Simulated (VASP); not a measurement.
**A VASP study of GeRh (r2SCAN + rVV10): structure first, properties next**

Aim: relax GeRh, then compute properties on the relaxed cell. The steps: full relaxation (r2SCAN + rVV10), second relaxation, single point with fields (r2SCAN + rVV10), band structure (r2SCAN + rVV10), total and projected DOS (r2SCAN + rVV10), volume scan with r2SCAN + rVV10, fit for r2SCAN + rVV10 and vibrations at Γ (r2SCAN + rVV10). The start is a computed cell from the Materials Project.

Main program and level: VASP 6.6.1; r2SCAN with rVV10; plane waves and PAW (Ge_d, Rh_pv).

### Step 1. The structure

Before any relaxation, the start is as follows. Symmetry: P2_13, No. 198, cubic system. Conventional cell: a = 4.908 Å, b = 4.908 Å, c = 4.908 Å, α = 90.00°, β = 90.00°, γ = 90.00°. Ge has 4 Rh at 2.42 to 2.47 Å nearest. Rh has 4 Ge at 2.42 to 2.47 Å nearest. Farther neighbours are not listed.

### Step 2. Full relaxation (r2SCAN + rVV10)

The start need not lie at this functional's minimum. ISIF = 3 frees volume, shape and positions, and EDIFFG sets the threshold on forces and stress at which the search stops. r2SCAN adds the kinetic-energy density, costs more than a GGA and is run with LASPH. LUSE_VDW switches on a nonlocal correlation term for dispersion.

Input file INCAR:

```
SYSTEM = GeRh
PREC = Accurate
ENCUT = 410
EDIFF = 1E-06
NELM = 100
ISMEAR = 0
SIGMA = 0.05
LREAL = .FALSE.
ALGO = Normal
METAGGA = R2SCAN
LUSE_VDW = .TRUE.
IVDW_NL = 2
BPARAM = 11.95
CPARAM = 0.0093
LASPH = .TRUE.
NBANDS = 71
LORBIT = 11
LWAVE = .FALSE.
LCHARG = .FALSE.
KPAR = 4
IBRION = 2
NSW = 60
ISIF = 3
EDIFFG = -0.01
```

Input file POSCAR:

```
GeRh
1.0
    4.9083890300      0.0000000000      0.0000000000
    0.0000000000      4.9083890300      0.0000000000
    0.0000000000      0.0000000000      4.9083890300
Ge Rh
4 4
Direct
    0.1662818700      0.3337181300      0.6662818700
    0.3337181300      0.6662818700      0.1662818700
    0.6662818700      0.1662818700      0.3337181300
    0.8337181300      0.8337181300      0.8337181300
    0.8822094400      0.6177905600      0.3822094400
    0.6177905600      0.3822094400      0.8822094400
    0.3822094400      0.8822094400      0.6177905600
    0.1177905600      0.1177905600      0.1177905600
```

Input file KPOINTS:

```
Automatic mesh
0
Gamma
5 5 5
0 0 0
```

Potentials, in the order of the species: Ge_d and Rh_pv (PBE family, release 64).

The run is started by

```sh
$ mpirun -np 4 vasp_std
```

The program printed:

```text
[banner, memory and clock lines left out]
running    4 mpi-ranks, on    1 nodes
 distrk:  each k-point on    1 cores,    4 groups
 distr:  one band on    1 cores,    1 groups

 POSCAR found type information on POSCAR GeRh
 POSCAR found :  2 types and       8 ions
|                                                                             |
|               ----> ADVICE to this user running VASP <----                  |
|                                                                             |
|     You have switched on vdW-DFT.                                           |
|     This routine was written and supplied by Jiri Klimes. We recommend      |
|     that you carefully read and cite the following publications:            |
|       J. Klimes, D.R. Bowler, A. Michelides                                 |
|          J. Phys.: Cond Matt. 22 022201 (2010)                              |
|       J. Klimes, D.R. Bowler, A. Michelides                                 |
|          Phys. Rev. B. 83, 195131 (2011)                                    |
|     and references therein.                                                 |
|                                                                             |

|                                                                             |
|               ----> ADVICE to this user running VASP <----                  |
|                                                                             |
|     You enforced a specific xc type in the INCAR file but a different       |
|     [... a line on the potential file left out ...]
|     I HOPE YOU KNOW WHAT YOU ARE DOING!                                     |
|                                                                             |

 LDA part: xc-table for (None), standard interpolation
 POSCAR, INCAR and KPOINTS ok, starting setup
 FFT: planning ... GRIDC
 FFT: planning ... GRID_SOFT
 FFT: planning ... GRID
 WAVECAR not read
 entering main loop
       N       E                     dE             d eps       ncg     rms          rms(c)
Total rVV10 correction in eV:      2.7490833   120.5192660
Total rVV10 correction in eV:      2.7490833   120.5192660
Total rVV10 correction in eV:      2.7490833   120.5192660
Total rVV10 correction in eV:      2.7490833   120.5192660
DAV:   1     0.151962762736E+04    0.15196E+04   -0.49733E+04  2192   0.389E+03
DAV:   2     0.933073570393E+02   -0.14263E+04   -0.13706E+04  1562   0.110E+03
DAV:   3    -0.159586569838E+03   -0.25289E+03   -0.24294E+03  1618   0.263E+02
DAV:   4    -0.176984163681E+03   -0.17398E+02   -0.17090E+02  1836   0.760E+01
DAV:   5    -0.177477591049E+03   -0.49343E+00   -0.49299E+00  1691   0.142E+01    0.247E+01
Total rVV10 correction in eV:      2.6783848   120.5192731
Total rVV10 correction in eV:      2.6783848   120.5192731
Total rVV10 correction in eV:      2.6783848   120.5192731
Total rVV10 correction in eV:      2.6783848   120.5192731
DAV:   6    -0.153833526303E+03    0.23644E+02   -0.21776E+01  1653   0.275E+01    0.700E+00
Total rVV10 correction in eV:      2.6926755   120.5192730
Total rVV10 correction in eV:      2.6926755   120.5192730
Total rVV10 correction in eV:      2.6926755   120.5192730
Total rVV10 correction in eV:      2.6926755   120.5192730
DAV:   7    -0.153304526541E+03    0.52900E+00   -0.21588E+00  1753   0.925E+00    0.489E+00
Total rVV10 correction in eV:      2.6793299   120.5192730
Total rVV10 correction in eV:      2.6793299   120.5192730
Total rVV10 correction in eV:      2.6793299   120.5192730
Total rVV10 correction in eV:      2.6793299   120.5192730
DAV:   8    -0.153306121086E+03   -0.15945E-02   -0.19543E-01  1866   0.243E+00    0.189E+00
Total rVV10 correction in eV:      2.6716959   120.5192730
Total rVV10 correction in eV:      2.6716959   120.5192730
Total rVV10 correction in eV:      2.6716959   120.5192730
Total rVV10 correction in eV:      2.6716959   120.5192730
DAV:   9    -0.153301656047E+03    0.44650E-02   -0.59037E-02  1773   0.172E+00    0.208E-01
Total rVV10 correction in eV:      2.6710511   120.5192730
Total rVV10 correction in eV:      2.6710511   120.5192730
Total rVV10 correction in eV:      2.6710511   120.5192730
Total rVV10 correction in eV:      2.6710511   120.5192730
DAV:  10    -0.153302792971E+03   -0.11369E-02   -0.44120E-03  1939   0.553E-01    0.967E-02
Total rVV10 correction in eV:      2.6708803   120.5192730
Total rVV10 correction in eV:      2.6708803   120.5192730
Total rVV10 correction in eV:      2.6708803   120.5192730
Total rVV10 correction in eV:      2.6708803   120.5192730
DAV:  11    -0.153302986573E+03   -0.19360E-03   -0.61169E-04  1813   0.145E-01    0.458E-02
Total rVV10 correction in eV:      2.6710991   120.5192730
Total rVV10 correction in eV:      2.6710991   120.5192730
Total rVV10 correction in eV:      2.6710991   120.5192730
Total rVV10 correction in eV:      2.6710991   120.5192730
DAV:  12    -0.153302963746E+03    0.22827E-04   -0.74441E-05  1880   0.727E-02    0.123E-02
Total rVV10 correction in eV:      2.6711820   120.5192730
Total rVV10 correction in eV:      2.6711820   120.5192730
Total rVV10 correction in eV:      2.6711820   120.5192730
Total rVV10 correction in eV:      2.6711820   120.5192730
DAV:  13    -0.153302957136E+03    0.66099E-05   -0.11718E-05  1789   0.264E-02    0.535E-03
Total rVV10 correction in eV:      2.6711645   120.5192730
Total rVV10 correction in eV:      2.6711645   120.5192730
Total rVV10 correction in eV:      2.6711645   120.5192730
Total rVV10 correction in eV:      2.6711645   120.5192730
DAV:  14    -0.153302959448E+03   -0.23120E-05   -0.12104E-06  1011   0.975E-03    0.116E-03
Total rVV10 correction in eV:      2.6711705   120.5192730
Total rVV10 correction in eV:      2.6711705   120.5192730
Total rVV10 correction in eV:      2.6711705   120.5192730
Total rVV10 correction in eV:      2.6711705   120.5192730
DAV:  15    -0.153302958508E+03    0.94052E-06   -0.48978E-07   886   0.412E-03
Total rVV10 correction in eV:      2.6711794   120.5192730
Total rVV10 correction in eV:      2.6711794   120.5192730
Total rVV10 correction in eV:      2.6711794   120.5192730
Total rVV10 correction in eV:      2.6711794   120.5192730
Total rVV10 correction in eV:      2.6711746   120.5192730
Total rVV10 correction in eV:      2.6711746   120.5192730
Total rVV10 correction in eV:      2.6711746   120.5192730
Total rVV10 correction in eV:      2.6711746   120.5192730
   1 F= -.15330296E+03 E0= -.15330157E+03  d E =-.153303E+03
 curvature:   0.00 expect dE= 0.000E+00 dE for cont linesearch  0.000E+00
 trial: gam= 0.00000 g(F)=  0.367E-03 g(S)=  0.678E-01 ort = 0.000E+00 (trialstep = 0.100E+01)
 search vector abs. value=  0.682E-01
[...]
Total rVV10 correction in eV:      2.6741919   120.5192730
Total rVV10 correction in eV:      2.6741919   120.5192730
DAV:   1    -0.155863644096E+03   -0.25607E+01   -0.37520E+01  1845   0.489E+01    0.127E+01
Total rVV10 correction in eV:      2.6173036   120.5192635
Total rVV10 correction in eV:      2.6173036   120.5192635
Total rVV10 correction in eV:      2.6173036   120.5192635
Total rVV10 correction in eV:      2.6173036   120.5192635
DAV:   2    -0.153698968397E+03    0.21647E+01   -0.91488E+00  1618   0.188E+01    0.399E+00
Total rVV10 correction in eV:      2.6265884   120.5192635
Total rVV10 correction in eV:      2.6265884   120.5192635
Total rVV10 correction in eV:      2.6265884   120.5192635
Total rVV10 correction in eV:      2.6265884   120.5192635
DAV:   3    -0.153371854510E+03    0.32711E+00   -0.63441E-01  1894   0.724E+00    0.192E+00
Total rVV10 correction in eV:      2.6225366   120.5192635
Total rVV10 correction in eV:      2.6225366   120.5192635
Total rVV10 correction in eV:      2.6225366   120.5192635
Total rVV10 correction in eV:      2.6225366   120.5192635
DAV:   4    -0.153284944300E+03    0.86910E-01   -0.21598E-01  2011   0.352E+00    0.660E-01
Total rVV10 correction in eV:      2.6234820   120.5192635
Total rVV10 correction in eV:      2.6234820   120.5192635
Total rVV10 correction in eV:      2.6234820   120.5192635
Total rVV10 correction in eV:      2.6234820   120.5192635
DAV:   5    -0.153281025152E+03    0.39191E-02   -0.25163E-02  1742   0.147E+00    0.398E-01
Total rVV10 correction in eV:      2.6251853   120.5192635
Total rVV10 correction in eV:      2.6251853   120.5192635
Total rVV10 correction in eV:      2.6251853   120.5192635
Total rVV10 correction in eV:      2.6251853   120.5192635
DAV:   6    -0.153280195492E+03    0.82966E-03   -0.43705E-03  1728   0.505E-01    0.935E-02
Total rVV10 correction in eV:      2.6250469   120.5192635
Total rVV10 correction in eV:      2.6250469   120.5192635
Total rVV10 correction in eV:      2.6250469   120.5192635
Total rVV10 correction in eV:      2.6250469   120.5192635
DAV:   7    -0.153280048064E+03    0.14743E-03   -0.34579E-04  1774   0.112E-01    0.239E-02
Total rVV10 correction in eV:      2.6250804   120.5192635
Total rVV10 correction in eV:      2.6250804   120.5192635
Total rVV10 correction in eV:      2.6250804   120.5192635
Total rVV10 correction in eV:      2.6250804   120.5192635
DAV:   8    -0.153280019277E+03    0.28787E-04   -0.26696E-05  2045   0.430E-02    0.667E-03
Total rVV10 correction in eV:      2.6250802   120.5192635
Total rVV10 correction in eV:      2.6250802   120.5192635
Total rVV10 correction in eV:      2.6250802   120.5192635
Total rVV10 correction in eV:      2.6250802   120.5192635
DAV:   9    -0.153280014164E+03    0.51134E-05   -0.15758E-06  1043   0.983E-03    0.142E-03
Total rVV10 correction in eV:      2.6250870   120.5192635
Total rVV10 correction in eV:      2.6250870   120.5192635
Total rVV10 correction in eV:      2.6250870   120.5192635
Total rVV10 correction in eV:      2.6250870   120.5192635
DAV:  10    -0.153280013896E+03    0.26781E-06   -0.43452E-07   921   0.614E-03
Total rVV10 correction in eV:      2.6250879   120.5192635
Total rVV10 correction in eV:      2.6250879   120.5192635
Total rVV10 correction in eV:      2.6250879   120.5192635
Total rVV10 correction in eV:      2.6250879   120.5192635
Total rVV10 correction in eV:      2.6250877   120.5192635
Total rVV10 correction in eV:      2.6250877   120.5192635
Total rVV10 correction in eV:      2.6250877   120.5192635
Total rVV10 correction in eV:      2.6250877   120.5192635
   2 F= -.15328001E+03 E0= -.15327881E+03  d E =0.229446E-01
[... from here on, the cycles between the ionic steps are left out ...]
   3 F= -.15331638E+03 E0= -.15331507E+03  d E =-.134253E-01
   4 F= -.15331933E+03 E0= -.15331808E+03  d E =-.294796E-02
   5 F= -.15332527E+03 E0= -.15332418E+03  d E =-.888488E-02
   6 F= -.15332520E+03 E0= -.15332433E+03  d E =-.881430E-02
   7 F= -.15332715E+03 E0= -.15332619E+03  d E =-.107659E-01
   8 F= -.15332954E+03 E0= -.15332860E+03  d E =-.239357E-02
   9 F= -.15333216E+03 E0= -.15333124E+03  d E =-.500755E-02
  10 F= -.15333264E+03 E0= -.15333175E+03  d E =-.486023E-03
  11 F= -.15333291E+03 E0= -.15333201E+03  d E =-.751146E-03
  12 F= -.15333291E+03 E0= -.15333200E+03  d E =-.749310E-03
  13 F= -.15333291E+03 E0= -.15333201E+03  d E =-.752217E-03
  14 F= -.15333285E+03 E0= -.15333194E+03  d E =0.605153E-04
 trial-energy change:    0.000061  1 .order    0.000014   -0.000120    0.000149
 step:   0.1693(harm=  0.2988)  dis= 0.00005  next Energy=  -153.332924 (dE=-0.145E-04)
 bond charge predicted
       N       E                     dE             d eps       ncg     rms          rms(c)
Total rVV10 correction in eV:      2.6331322   120.5192583
Total rVV10 correction in eV:      2.6331322   120.5192583
Total rVV10 correction in eV:      2.6331322   120.5192583
Total rVV10 correction in eV:      2.6331322   120.5192583
DAV:   1    -0.153334352530E+03   -0.15043E-02   -0.23598E-02  1877   0.130E+00    0.284E-01
Total rVV10 correction in eV:      2.6317594   120.5192573
Total rVV10 correction in eV:      2.6317594   120.5192573
Total rVV10 correction in eV:      2.6317594   120.5192573
Total rVV10 correction in eV:      2.6317594   120.5192573
DAV:   2    -0.153333166955E+03    0.11856E-02   -0.56451E-03  1618   0.464E-01    0.929E-02
Total rVV10 correction in eV:      2.6320006   120.5192573
Total rVV10 correction in eV:      2.6320006   120.5192573
Total rVV10 correction in eV:      2.6320006   120.5192573
Total rVV10 correction in eV:      2.6320006   120.5192573
DAV:   3    -0.153332968390E+03    0.19857E-03   -0.41527E-04  1838   0.179E-01    0.464E-02
Total rVV10 correction in eV:      2.6319008   120.5192573
Total rVV10 correction in eV:      2.6319008   120.5192573
Total rVV10 correction in eV:      2.6319008   120.5192573
Total rVV10 correction in eV:      2.6319008   120.5192573
DAV:   4    -0.153332926183E+03    0.42207E-04   -0.14308E-04  2010   0.929E-02    0.142E-02
Total rVV10 correction in eV:      2.6319170   120.5192573
Total rVV10 correction in eV:      2.6319170   120.5192573
Total rVV10 correction in eV:      2.6319170   120.5192573
Total rVV10 correction in eV:      2.6319170   120.5192573
DAV:   5    -0.153332921857E+03    0.43256E-05   -0.14537E-05  1718   0.353E-02    0.984E-03
Total rVV10 correction in eV:      2.6319618   120.5192573
Total rVV10 correction in eV:      2.6319618   120.5192573
Total rVV10 correction in eV:      2.6319618   120.5192573
Total rVV10 correction in eV:      2.6319618   120.5192573
DAV:   6    -0.153332916206E+03    0.56515E-05   -0.29359E-06  1385   0.149E-02    0.180E-03
Total rVV10 correction in eV:      2.6319585   120.5192573
Total rVV10 correction in eV:      2.6319585   120.5192573
Total rVV10 correction in eV:      2.6319585   120.5192573
Total rVV10 correction in eV:      2.6319585   120.5192573
DAV:   7    -0.153332915157E+03    0.10484E-05   -0.23651E-07   788   0.383E-03    0.709E-04
Total rVV10 correction in eV:      2.6319571   120.5192573
Total rVV10 correction in eV:      2.6319571   120.5192573
Total rVV10 correction in eV:      2.6319571   120.5192573
Total rVV10 correction in eV:      2.6319571   120.5192573
DAV:   8    -0.153332914649E+03    0.50775E-06   -0.61536E-08   781   0.158E-03
Total rVV10 correction in eV:      2.6319586   120.5192573
Total rVV10 correction in eV:      2.6319586   120.5192573
Total rVV10 correction in eV:      2.6319586   120.5192573
Total rVV10 correction in eV:      2.6319586   120.5192573
Total rVV10 correction in eV:      2.6319579   120.5192573
Total rVV10 correction in eV:      2.6319579   120.5192573
Total rVV10 correction in eV:      2.6319579   120.5192573
Total rVV10 correction in eV:      2.6319579   120.5192573
  15 F= -.15333291E+03 E0= -.15333201E+03  d E =-.516714E-05
 curvature:  -0.13 expect dE=-0.219E-05 dE for cont linesearch -0.232E-06
 trial: gam=-0.00622 g(F)=  0.167E-04 g(S)=  0.142E-07 ort = 0.178E-04 (trialstep = 0.569E+00)
 search vector abs. value=  0.165E-04
 reached required accuracy - stopping structural energy minimisation
```

Wall time 17 min (4 MPI ranks of Intel Xeon Platinum 8488C (Sapphire Rapids), shared host); peak memory 1.4 GiB.

The logs omit lines about the potential files and the build; timing stands in the text.

(Part 1 of 8 ends here.)

[Lines on the potential files, build, host, timing and source positions are cut from VASP's logs without a mark.]

[Logs are printed without paths, hosts, clocks, repeated set-up lines and the standing remarks that a program may print on its own settings, such as how far it seeks lower states.]

[Hosts, paths, dates, database ids (printed as entryN), source tags and the programs' standing remarks are cut or masked in the printed files.]

[A measured line is paired with the nearest computed mode of its activity, which favours agreement.]

[In band tables of VASP the shares of atoms and orbitals are scaled to a sum of 1 inside the atoms' spheres.]
